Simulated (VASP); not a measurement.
OSZICAR of a VASP run on AlGe$_{43}$H$_{16}$:

### OSZICAR
```
       N       E                     dE             d eps       ncg     rms          rms(c)
DAV:   1    -0.245211356301E+03   -0.24521E+03   -0.59877E-05  3282   0.286E-02    0.594E-03
DAV:   2    -0.245211361077E+03   -0.47763E-05   -0.17889E-04  3128   0.552E-02    0.797E-03
DAV:   3    -0.245211345429E+03    0.15648E-04   -0.53793E-05  2736   0.302E-02    0.168E-03
DAV:   4    -0.245211345102E+03    0.32674E-06   -0.66610E-06  3056   0.556E-03
   1 F= -.24521135E+03 E0= -.24520831E+03  d E =-.606162E-02  mag=     1.0000
```

Problem. Which electronic solver shows in the log?

Solution. It is blocked Davidson (ALGO = Normal, or the opening steps of other solvers). The INCAR had ALGO = Normal.

Problem. How was spin treated?

Solution. Collinear spin (ISPIN = 2): the summary line carries one mag value, 1.00 μB in the cell.

Problem. Can the final energy be trusted as converged?

Solution. The run converged. It stopped with EDIFF = 1E-6, NELM = 100 (PBE GGA, plane waves, VASP's PBE PAW potentials (set 64)). This holds for the electronic loop at fixed atoms: it is a single-point run, and the geometry is not fully relaxed (largest force 0.17 eV/Å).

The cell is a thin slab with vacuum, built from Ge (diamond). The total moment is imposed (NUPDOWN), so this need not be the lowest spin state.
